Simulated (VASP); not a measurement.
Calculation: PBE GGA, VASP's PBE PAW potentials (set 64) (plane waves; VASP 6.6.1).

Input for VASP

INCAR:
```
# general
SYSTEM   =  MoSe
PREC     =  Accurate
ENCUT    =  400   # plane-wave cut-off (eV)
LREAL    =  F   # projection in real space or not
LASPH    =  T   # aspherical one-centre terms
ICHARG   =  11

# electronic loop
EDIFF    =  1E-7   # SCF stop (eV)
NELM     =  100   # most electronic steps
ALGO     =  Normal   # blocked Davidson
LMAXMIX  =  4

# smearing
ISMEAR   =  0
SIGMA    =  0.05

# functional
GGA      =  PE   # PBE

# output
LWAVE    =  F
LCHARG   =  F
LORBIT   =  11
```

KPOINTS:
```
k-points along high-symmetry lines
15
Line-mode
Reciprocal
  0.000000   0.000000   0.000000 ! GAMMA
 -0.500000  -0.500000   0.000000 ! X

 -0.500000  -0.500000   0.000000 ! X
 -0.375000  -0.375000   0.250000 ! U

 -0.375000  -0.000000   0.375000 ! K
  0.000000   0.000000   0.000000 ! GAMMA

  0.000000   0.000000   0.000000 ! GAMMA
  0.000000   0.000000   0.500000 ! L

  0.000000   0.000000   0.500000 ! L
 -0.500000  -0.250000   0.250000 ! W

 -0.500000  -0.250000   0.250000 ! W
 -0.500000  -0.500000   0.000000 ! X
```

### POSCAR
```
MoSe
3.9913210
  0.0000000000   0.7071066974   0.7071066974
  0.7071066974   0.0000000000   0.7071066974
  0.7071066974   0.7071066974   0.0000000000
Mo Se
1 1
Direct
  0.0000000000   0.0000000000   0.0000000000
  0.2500000000   0.2500000000   0.2500000000
```

POTCAR, in this order: Mo_sv Se (PBE.64 set). Program: vasp_std. Read from the step before: CHGCAR.

The run wrote:

OUTCAR:
```
 ion  position               nearest neighbor table
   1  0.000  0.000  0.000-   2 2.44   2 2.44   2 2.44   2 2.44
   2  0.250  0.250  0.250-   1 2.44   1 2.44   1 2.44   1 2.44
  LATTYP: Found a face centered cubic cell.
 ALAT       =     5.6445796208
 Subroutine PRICEL returns:
 Original cell was already a primitive cell.
 Subroutine GETGRP returns: Found 24 space group operations
The static configuration has the point symmetry T_d .
The dynamic configuration has the point symmetry T_d .
 Subroutine INISYM returns: Found 24 space group operations
   k-points           NKPTS =     90   k-points in BZ     NKDIM =     90   number of bands    NBANDS=     14
   number of dos      NEDOS =    301   number of ions     NIONS =      2
   total plane-waves  NPLWV =  21952
   dimension x,y,z NGX =    28 NGY =   28 NGZ =   28
   dimension x,y,z NGXF=    56 NGYF=   56 NGZF=   56
   ions per type =               1   1
   PREC   = accura    normal or accurate (medium, high low for compatibility)
   ISTART =      0    job   : 0-new  1-cont  2-samecut
   ICHARG =     11    charge: 1-file 2-atom 10-const
   ISPIN  =      1    spin polarized calculation?
   LNONCOLLINEAR =      F non collinear calculations
   LSORBIT =      F    spin-orbit coupling
   INIWAV =      1    electr: 0-lowe 1-rand  2-diag
   ENCUT  =  400.0 eV  29.40 Ry    5.42 a.u.   6.51  6.51  6.51*2*pi/ulx,y,z
   NELM   =    100;   NELMIN=  2; NELMDL= -5     # of ELM steps
   EDIFF  = 0.1E-06   stopping-criterion for ELM
   LREAL  =      F    real-space projection
   NLSPLINE    = F    spline interpolate recip. space projectors
   LMAXMIX     =    4 max onsite mixed and CHGCAR
   VOSKOWN=      0    Vosko Wilk Nusair interpolation
   EDIFFG = 0.1E-05   stopping-criterion for IOM
   NSW    =      0    number of steps for IOM
   NBLOCK =      1;   KBLOCK =      1    inner block; outer block
   IBRION =     -1    ionic relax: 0-MD 1-quasi-New 2-CG
   NFREE  =      0    steps in history (QN), initial steepest desc. (CG)
   ISIF   =      2    stress and relaxation
   ISYM   =      2    0-nonsym 1-usesym 2-fastsym
   TEIN   =    0.0    initial temperature
   TEBEG  =    0.0;   TEEND  =   0.0 temperature during run
...
```

### OSZICAR
```
       N       E                     dE             d eps       ncg     rms          rms(c)
DAV:   1     0.106471261947E+03    0.10647E+03   -0.94882E+03  2752   0.110E+03
DAV:   2    -0.105519958363E+02   -0.11702E+03   -0.11511E+03  3258   0.293E+02
DAV:   3    -0.133579681192E+02   -0.28060E+01   -0.27817E+01  3006   0.435E+01
DAV:   4    -0.133769673293E+02   -0.18999E-01   -0.18993E-01  3006   0.380E+00
DAV:   5    -0.133771154788E+02   -0.14815E-03   -0.14815E-03  2988   0.327E-01
DAV:   6    -0.133771173963E+02   -0.19174E-05   -0.19175E-05  3054   0.369E-02
DAV:   7    -0.133771174314E+02   -0.35099E-07   -0.34863E-07  2922   0.451E-03
   1 F= -.13377117E+02 E0= -.13374738E+02  d E =-.475954E-02
```

### OUTCAR
```
 val. band max:        6.4075719577   @ k =  -0.1429  -0.0714   0.4286

 cond. band min:       6.4152938087   @ k =  -0.4732  -0.4732   0.0536



 k-point     1 :       0.0000    0.0000    0.0000
  band No.  band energies     occupation
      1     -54.3553      2.00000
      2     -28.5117      2.00000
      3     -28.5117      2.00000
      4     -28.5117      2.00000
      5      -8.3773      2.00000
      6       1.4930      2.00000
      7       1.4930      2.00000
      8       1.4930      2.00000
      9       5.8621      2.00000
     10       5.8621      2.00000
     11       7.6866      0.00000
     12      10.6946      0.00000
     13      10.6946      0.00000
     14      10.6946      0.00000

 k-point     2 :      -0.0357   -0.0357    0.0000
  band No.  band energies     occupation
      1     -54.3552      2.00000
      2     -28.5122      2.00000
      3     -28.5119      2.00000
      4     -28.5119      2.00000
      5      -8.3668      2.00000
      6       1.4665      2.00000
      7       1.5023      2.00000
      8       1.5023      2.00000
      9       5.8382      2.00000
     10       5.8708      2.00000
     11       7.7468      0.00000
     12      10.6490      0.00000
     13      10.6490      0.00000
     14      10.6939      0.00000

 k-point     3 :      -0.0714   -0.0714    0.0000
  band No.  band energies     occupation
      1     -54.3551      2.00000
      2     -28.5141      2.00000
      3     -28.5125      2.00000
      4     -28.5125      2.00000
      5      -8.3356      2.00000
      6       1.3913      2.00000
      7       1.5300      2.00000
      8       1.5300      2.00000
      9       5.7689      2.00000
     10       5.8967      2.00000
     11       7.9220      0.00000
     12      10.5140      0.00000
     13      10.5140      0.00000
     14      10.6838      0.00000

 k-point     4 :      -0.1071   -0.1071    0.0000
  band No.  band energies     occupation
      1     -54.3548      2.00000
...
```

The density is held fixed in this step, so its total energy and stress have no physical meaning. In this run without spin polarization the crystal is a metal: band 10 crosses the Fermi level, and the printed valence band maximum and conduction band minimum are only the sampled states next to that level, not the edges of a gap.

The structure was generated: MoSe was put into the zinc blende type (F-43m), which need not be its known phase. It was relaxed first, which changed the volume by -29 %.
